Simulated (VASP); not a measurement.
These are PBE GGA, VASP's PBE PAW potentials (set 64) (plane waves; VASP 6.6.1) values and carry that method's errors.

VASP input:

### INCAR
```
LCHARG = .FALSE.
LREAL = .FALSE.   # projection in real space or not
SYSTEM = TiSe
LMAXMIX = 4
ENCUT = 400   # plane-wave cut-off (eV)
ALGO = Normal
ISMEAR = 0
ISIF = 2   # forces and stress, cell fixed
LASPH = .TRUE.
SIGMA = 0.05   # width (eV)
PREC = Accurate
GGA = PE   # PBE
EDIFF = 1E-6   # SCF stop (eV)
LWAVE = .FALSE.
KGAMMA = .TRUE.
KSPACING = 0.4
NELM = 100
```

POSCAR:
```
TiSe
4.3158850
  1.0000000000   0.0000000000   0.0000000000
 -0.4999998841   0.8660253922   0.0000000000
  0.0000000000   0.0000000000   1.6377690786
Ti Se
2 2
Cartesian
  0.5000005386   0.2886748421   0.0000000000
 -0.0000004228   0.5773505502   0.8188845393
  0.5000005386   0.2886748421   1.0239332280
 -0.0000004228   0.5773505502   0.2050486886
```

POTCAR, in this order: Ti_sv Se (PBE.64 set). Program: vasp_std.

Output

**OSZICAR**
```
       N       E                     dE             d eps       ncg     rms          rms(c)
DAV:   1     0.343709062438E+03    0.34371E+03   -0.15791E+04   456   0.136E+03
DAV:   2     0.212746563688E+02   -0.32243E+03   -0.31780E+03   454   0.419E+02
DAV:   3    -0.234451159752E+02   -0.44720E+02   -0.44536E+02   770   0.138E+02
DAV:   4    -0.275861742124E+02   -0.41411E+01   -0.41292E+01   680   0.335E+01
DAV:   5    -0.278998355082E+02   -0.31366E+00   -0.31207E+00   604   0.787E+00    0.120E+01
DAV:   6    -0.247533203382E+02    0.31465E+01   -0.46047E+01   598   0.424E+01    0.563E+00
DAV:   7    -0.243174761463E+02    0.43584E+00   -0.60847E+00   598   0.173E+01    0.210E+00
DAV:   8    -0.243134590627E+02    0.40171E-02   -0.24841E-01   632   0.284E+00    0.701E-01
DAV:   9    -0.243151564835E+02   -0.16974E-02   -0.20857E-02   588   0.117E+00    0.243E-01
DAV:  10    -0.243153603266E+02   -0.20384E-03   -0.92419E-03   680   0.397E-01    0.124E-01
DAV:  11    -0.243152425764E+02    0.11775E-03   -0.13489E-03   630   0.247E-01    0.445E-02
DAV:  12    -0.243152683426E+02   -0.25766E-04   -0.12383E-04   680   0.724E-02    0.923E-03
DAV:  13    -0.243152721595E+02   -0.38169E-05   -0.14094E-05   542   0.187E-02    0.360E-03
DAV:  14    -0.243152732249E+02   -0.10654E-05   -0.18179E-06   388   0.905E-03    0.116E-03
DAV:  15    -0.243152731412E+02    0.83738E-07   -0.38394E-07   352   0.489E-03
   1 F= -.24315273E+02 E0= -.24308192E+02  d E =-.141614E-01
```

File OUTCAR:
```
------------------------ aborting loop because EDIFF is reached ----------------------------------------
  FORCE on cell =-STRESS in cart. coord.  units (eV):
  Direction    XX          YY          ZZ          XY          YZ          ZX
  --------------------------------------------------------------------------------------
  Total       -6.1562692     -6.1562691     -5.9057862     -0.0000008      0.0000000      0.0000000
  in kB      -86.5038231    -86.5038208    -82.9842005     -0.0000116      0.0000000      0.0000000
  external PRESSURE =     -85.3306148 kB  Pullay stress =       0.0000000 kB
  volume of cell :      114.02
      direct lattice vectors                 reciprocal lattice vectors
     4.315885000  0.000000000  0.000000000     0.231702189  0.133773292  0.000000000
    -2.157942000  3.737666000  0.000000000     0.000000000  0.267546645  0.000000000
     0.000000000  0.000000000  7.068423000     0.000000000  0.000000000  0.141474272
 POSITION                                       TOTAL-FORCE (eV/Angst)
 -----------------------------------------------------------------------------------
      2.15794      1.24589      0.00000         0.000000      0.000000     -0.278999
     -0.00000      2.49178      3.53421        -0.000000      0.000000     -0.278999
      2.15794      1.24589      4.41918         0.000000     -0.000000      0.278999
     -0.00000      2.49178      0.88497        -0.000000     -0.000000      0.278999
 -----------------------------------------------------------------------------------
    total drift:                                0.000971     -0.000560     -0.000051
  FREE ENERGIE OF THE ION-ELECTRON SYSTEM (eV)
  ---------------------------------------------------
  free  energy   TOTEN  =       -24.3152731412 eV

  energy  without entropy=      -24.3011117368  energy(sigma->0) =      -24.30819244
```
(Selected blocks of OUTCAR.)

The structure was generated: TiSe was put into the wurtzite type (P6_3mc), which need not be its known phase. The cell was not relaxed at this level. The run is without spin polarisation, so a magnetic state, which may lie lower with partly filled Ti 3d bands, was not tried. The run is one of a series of settings (KGAMMA = .TRUE., KSPACING = 0.4, KPOINTS file removed against the base run), some of them coarse on purpose.
